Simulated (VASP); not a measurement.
Method: PBE GGA, VASP's PBE PAW potentials (set 64) (plane waves; VASP).

VASP input:

### KPOINTS
```
Automatic mesh
0
Gamma
7 7 1
0 0 0
```

### POSCAR
```
WS2
3.5895320
  1.0000000000   0.0000000000   0.0000000000
 -0.5000000000   0.8660254317   0.0000000000
  0.0000000000   0.0000000000   4.7132829572
W S
1 2
Cartesian
  0.0000000000   0.0000000000   2.3566414786
 -0.0000005000   0.5773505765   2.7631668470
  0.5000005000   0.2886748552   1.9501161103
```

### INCAR
```
ALGO = Normal
EDIFF = 1E-6
ENCUT = 300
GGA = PE
ISIF = 2
ISMEAR = -1
LASPH = .True.
LCHARG = .False.
LMAXMIX = 6
LREAL = .False.
LWAVE = .False.
NELM = 100
PREC = Accurate
SIGMA = 0.05
SYSTEM = WS2
```

POTCAR, in this order: W_sv S (PBE.64 set). Program: vasp_std.

What VASP printed:

**OSZICAR**
```
       N       E                     dE             d eps       ncg     rms          rms(c)
DAV:   1     0.124938822432E+03    0.12494E+03   -0.11369E+04   344   0.815E+02
DAV:   2    -0.139734379536E+02   -0.13891E+03   -0.13751E+03   358   0.216E+02
DAV:   3    -0.239992039139E+02   -0.10026E+02   -0.99653E+01   372   0.587E+01
DAV:   4    -0.241663157153E+02   -0.16711E+00   -0.16671E+00   384   0.836E+00
DAV:   5    -0.241707912056E+02   -0.44755E-02   -0.44717E-02   374   0.129E+00    0.180E+01
DAV:   6    -0.223312970610E+02    0.18395E+01   -0.16674E+01   290   0.239E+01    0.880E+00
DAV:   7    -0.221512998199E+02    0.18000E+00   -0.37247E+00   321   0.997E+00    0.436E+00
DAV:   8    -0.220654247313E+02    0.85875E-01   -0.55518E-01   291   0.477E+00    0.745E-01
DAV:   9    -0.220652236578E+02    0.20107E-03   -0.18724E-02   391   0.975E-01    0.335E-01
DAV:  10    -0.220642666716E+02    0.95699E-03   -0.36813E-03   354   0.469E-01    0.696E-02
DAV:  11    -0.220641741060E+02    0.92566E-04   -0.35889E-04   374   0.134E-01    0.521E-02
DAV:  12    -0.220641635923E+02    0.10514E-04   -0.32785E-04   330   0.101E-01    0.489E-02
DAV:  13    -0.220641426258E+02    0.20967E-04   -0.35969E-04   302   0.118E-01    0.176E-02
DAV:  14    -0.220641857246E+02   -0.43099E-04   -0.48070E-05   347   0.332E-02    0.148E-02
DAV:  15    -0.220642277912E+02   -0.42067E-04   -0.15469E-05   329   0.233E-02    0.822E-03
DAV:  16    -0.220642537842E+02   -0.25993E-04   -0.22540E-06   305   0.761E-03    0.474E-03
DAV:  17    -0.220642769274E+02   -0.23143E-04   -0.20529E-06   271   0.594E-03    0.279E-03
DAV:  18    -0.220642995874E+02   -0.22660E-04   -0.11121E-06   244   0.443E-03    0.196E-03
DAV:  19    -0.220643097151E+02   -0.10128E-04   -0.38151E-07   227   0.254E-03    0.113E-03
DAV:  20    -0.220643174139E+02   -0.76988E-05   -0.62736E-07   244   0.237E-03    0.514E-04
DAV:  21    -0.220643181086E+02   -0.69476E-06   -0.38289E-08   176   0.972E-04
   1 F= -.22064318E+02 E0= -.22055374E+02  d E =-.178885E-01
```

File OUTCAR:
```
------------------------ aborting loop because EDIFF is reached ----------------------------------------
  FORCE on cell =-STRESS in cart. coord.  units (eV):
  Direction    XX          YY          ZZ          XY          YZ          ZX
  --------------------------------------------------------------------------------------
  Total       -7.4502479     -7.4502484     -3.0148701      0.0000000     -0.0000000     -0.0000000
  in kB      -63.2286134    -63.2286175    -25.5865389      0.0000000     -0.0000000     -0.0000000
  external PRESSURE =     -50.6812566 kB  Pullay stress =       0.0000000 kB
  volume of cell :      188.79
      direct lattice vectors                 reciprocal lattice vectors
     3.589532000  0.000000000  0.000000000     0.278587849  0.160842765  0.000000000
    -1.794766000  3.108626000  0.000000000     0.000000000  0.321685529  0.000000000
     0.000000000  0.000000000 16.918480000     0.000000000  0.000000000  0.059106965
 POSITION                                       TOTAL-FORCE (eV/Angst)
 -----------------------------------------------------------------------------------
      0.00000      0.00000      8.45924        -0.000000      0.000000      0.000000
     -0.00000      2.07242      9.91848         0.000000     -0.000000     -0.957475
      1.79477      1.03621      7.00000        -0.000000      0.000000      0.957475
 -----------------------------------------------------------------------------------
    total drift:                               -0.000000      0.000000      0.000000
  FREE ENERGIE OF THE ION-ELECTRON SYSTEM (eV)
  ---------------------------------------------------
  free  energy   TOTEN  =       -22.0643181086 eV

  energy  without entropy=      -22.0464295805  energy(sigma->0) =      -22.05537384
```
(Selected blocks of OUTCAR.)

At this cut-off the stress carries a Pulay error, which pulls relaxed volumes low. The cell holds a wide vacuum, so values per volume refer to the whole cell.

The cell is a sheet with vacuum, built from a generated structure.
